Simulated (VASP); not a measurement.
Calculation: LDA (Ceperley-Alder, Perdew-Zunger), VASP's LDA PAW potentials (set 64) (plane waves; VASP).

Input for VASP

KPOINTS:
```
Automatic mesh
0
Gamma
12 12 1
0 0 0
```

### INCAR
```
ALGO = Normal
EDIFF = 1E-5
EDIFFG = -0.03
ENCUT = 400
IBRION = 2
ISIF = 4
ISMEAR = 0
LASPH = .TRUE.
LCHARG = .FALSE.
LMAXMIX = 4
LREAL = .FALSE.
LWAVE = .TRUE.
NELM = 100
NELMIN = 4
NSW = 50
PREC = Normal
SIGMA = 0.05
SYSTEM = MoSe2 monolayer
```

POSCAR:
```
MoSe2 monolayer
1
    3.2498469270    -0.0000000000     0.0000000000
   -1.6249234634     2.8144504033     0.0000000000
    0.0000000000     0.0000000000    19.0884040564
Mo Se
1 2
Direct
  0.6666670000   0.3333330000   0.5000000000
  0.3333330000   0.6666670000   0.5862630000
  0.3333330000   0.6666670000   0.4137370000
```

POTCAR, in this order: Mo_sv Se (LDA.64 set). Program: vasp_std.

Output of the run:

### OUTCAR
```
 ion  position               nearest neighbor table
   1  0.667  0.333  0.500-   2 2.50   3 2.50   2 2.50   3 2.50   2 2.50   3 2.50
   2  0.333  0.667  0.586-   1 2.50   1 2.50   1 2.50
   3  0.333  0.667  0.414-   1 2.50   1 2.50   1 2.50
  LATTYP: Found a hexagonal cell.
 ALAT       =     3.2498469270
 C/A-ratio  =     5.8736317387
 Subroutine PRICEL returns:
 Original cell was already a primitive cell.
 Subroutine GETGRP returns: Found 12 space group operations
The static configuration has the point symmetry D_3h.
The dynamic configuration has the point symmetry D_3h.
 Subroutine INISYM returns: Found 12 space group operations
 Subroutine IBZKPT returns following result:
 Found     19 irreducible k-points:

 Following reciprocal coordinates:
            Coordinates               Weight
  0.000000  0.000000  0.000000      1.000000
  0.083333  0.000000  0.000000      6.000000
  0.166667  0.000000  0.000000      6.000000
  0.250000  0.000000  0.000000      6.000000
  0.333333 -0.000000  0.000000      6.000000
  0.416667  0.000000  0.000000      6.000000
  0.500000  0.000000  0.000000      3.000000
  0.083333  0.083333  0.000000      6.000000
  0.166667  0.083333  0.000000     12.000000
  0.250000  0.083333  0.000000     12.000000
  0.333333  0.083333  0.000000     12.000000
  0.416667  0.083333  0.000000     12.000000
  0.166667  0.166667  0.000000      6.000000
  0.250000  0.166667  0.000000     12.000000
  0.333333  0.166667  0.000000     12.000000
  0.416667  0.166667  0.000000      6.000000
  0.250000  0.250000  0.000000      6.000000
  0.333333  0.250000  0.000000     12.000000
  0.333333  0.333333  0.000000      2.000000
   k-points           NKPTS =     19   k-points in BZ     NKDIM =     19   number of bands    NBANDS=     17
   number of dos      NEDOS =    301   number of ions     NIONS =      3
   total plane-waves  NPLWV =  24576
...
```

OSZICAR:
```
       N       E                     dE             d eps       ncg     rms          rms(c)
DAV:   1     0.134790715776E+03    0.13479E+03   -0.12519E+04   902   0.100E+03
DAV:   2    -0.154016687075E+02   -0.15019E+03   -0.14807E+03   890   0.240E+02
DAV:   3    -0.234225335586E+02   -0.80209E+01   -0.79914E+01   831   0.531E+01
DAV:   4    -0.235334708835E+02   -0.11094E+00   -0.11057E+00   857   0.632E+00
DAV:   5    -0.235355570126E+02   -0.20861E-02   -0.20840E-02   804   0.784E-01    0.200E+01
DAV:   6    -0.228483130753E+02    0.68724E+00   -0.73516E+00   726   0.191E+01    0.532E+00
DAV:   7    -0.226944091941E+02    0.15390E+00   -0.45916E+00   739   0.133E+01    0.543E+00
DAV:   8    -0.225102076656E+02    0.18420E+00   -0.91903E-01   741   0.656E+00    0.908E-01
DAV:   9    -0.225076419523E+02    0.25657E-02   -0.37128E-02   759   0.118E+00    0.560E-01
DAV:  10    -0.225061792133E+02    0.14627E-02   -0.75376E-03   755   0.663E-01    0.850E-02
DAV:  11    -0.225062979507E+02   -0.11874E-03   -0.47024E-04   801   0.141E-01    0.464E-02
DAV:  12    -0.225065369167E+02   -0.23897E-03   -0.11759E-04   722   0.539E-02    0.220E-02
DAV:  13    -0.225068826529E+02   -0.34574E-03   -0.30103E-04   664   0.752E-02    0.256E-02
DAV:  14    -0.225071747520E+02   -0.29210E-03   -0.65473E-05   632   0.454E-02    0.173E-02
DAV:  15    -0.225072606768E+02   -0.85925E-04   -0.13904E-05   571   0.182E-02    0.917E-03
DAV:  16    -0.225073119382E+02   -0.51261E-04   -0.52307E-06   545   0.869E-03    0.182E-03
DAV:  17    -0.225073315242E+02   -0.19586E-04   -0.53957E-06   559   0.623E-03    0.297E-03
DAV:  18    -0.225073447332E+02   -0.13209E-04   -0.42116E-07   357   0.236E-03    0.257E-03
DAV:  19    -0.225073647177E+02   -0.19985E-04   -0.15056E-06   454   0.349E-03    0.668E-04
DAV:  20    -0.225073695458E+02   -0.48281E-05   -0.18416E-07   332   0.144E-03
   1 F= -.22507370E+02 E0= -.22507370E+02  d E =-.225074E+02
       N       E                     dE             d eps       ncg     rms          rms(c)
DAV:   1    -0.225183822090E+02   -0.11017E-01   -0.41329E-01   646   0.562E+00    0.589E-01
DAV:   2    -0.225118795911E+02    0.65026E-02   -0.48716E-02   743   0.131E+00    0.315E-01
DAV:   3    -0.225101118226E+02    0.17678E-02   -0.14487E-02   698   0.852E-01    0.285E-01
DAV:   4    -0.225092826790E+02    0.82914E-03   -0.23102E-03   815   0.291E-01    0.173E-01
DAV:   5    -0.225090642716E+02    0.21841E-03   -0.82833E-04   797   0.180E-01    0.358E-02
DAV:   6    -0.225090607671E+02    0.35045E-05   -0.35726E-05   762   0.401E-02
   2 F= -.22509061E+02 E0= -.22509061E+02  d E =-.169122E-02
       N       E                     dE             d eps       ncg     rms          rms(c)
DAV:   1    -0.225103966925E+02   -0.13324E-02   -0.43033E-02   646   0.181E+00    0.191E-01
DAV:   2    -0.225097997314E+02    0.59696E-03   -0.47563E-03   751   0.412E-01    0.987E-02
DAV:   3    -0.225096578448E+02    0.14189E-03   -0.14561E-03   690   0.272E-01    0.934E-02
DAV:   4    -0.225096086363E+02    0.49208E-04   -0.22999E-04   816   0.926E-02    0.550E-02
DAV:   5    -0.225096054958E+02    0.31405E-05   -0.80367E-05   749   0.571E-02
   3 F= -.22509605E+02 E0= -.22509605E+02  d E =-.223595E-02
```

**OUTCAR**
```
------------------------ aborting loop because EDIFF is reached ----------------------------------------
  FORCE on cell =-STRESS in cart. coord.  units (eV):
  Direction    XX          YY          ZZ          XY          YZ          ZX
  --------------------------------------------------------------------------------------
  Total        0.0327050      0.0327050     -0.0376060      0.0000000     -0.0000000      0.0000000
  in kB        0.3001223      0.3001224     -0.3450974      0.0000000     -0.0000000      0.0000000
  external PRESSURE =       0.0850491 kB  Pullay stress =       0.0000000 kB
  volume of cell :      174.59
      direct lattice vectors                 reciprocal lattice vectors
     3.244282617  0.000000000  0.000000000     0.308234552  0.177959276  0.000000000
    -1.622141309  2.809631570 -0.000000000    -0.000000000  0.355918552  0.000000000
     0.000000000 -0.000000000 19.153937721    -0.000000000  0.000000000  0.052208586
 POSITION                                       TOTAL-FORCE (eV/Angst)
 -----------------------------------------------------------------------------------
      1.62214      0.93654      9.57697         0.000000      0.000000     -0.000000
     -0.00000      1.87309     11.23603        -0.000000     -0.000000      0.021364
     -0.00000      1.87309      7.91791        -0.000000     -0.000000     -0.021364
 -----------------------------------------------------------------------------------
    total drift:                               -0.001883      0.001081      0.000000
  FREE ENERGIE OF THE ION-ELECTRON SYSTEM (eV)
  ---------------------------------------------------
  free  energy   TOTEN  =       -22.5096054958 eV

  energy  without entropy=      -22.5096054958  energy(sigma->0) =      -22.50960550

 reached required accuracy - stopping structural energy minimisation
```
(Selected blocks of OUTCAR.)

File CONTCAR:
```
MoSe2 monolayer
   1.00000000000000
     3.2442826173108377    0.0000000000001379    0.0000000000000000
    -1.6221413085554706    2.8096315700290093   -0.0000000000000000
     0.0000000000000000   -0.0000000000000000   19.1539377214707791
  Mo              Se
     1     2
Direct
     0.6666669999999968    0.3333330000000032    0.5000000000000000
     0.3333330000000032    0.6666669999999968    0.5866170252017553
     0.3333330000000032    0.6666669999999968    0.4133829747982448
```

The cell is a sheet with vacuum, built from MoSe2 (2H layered).
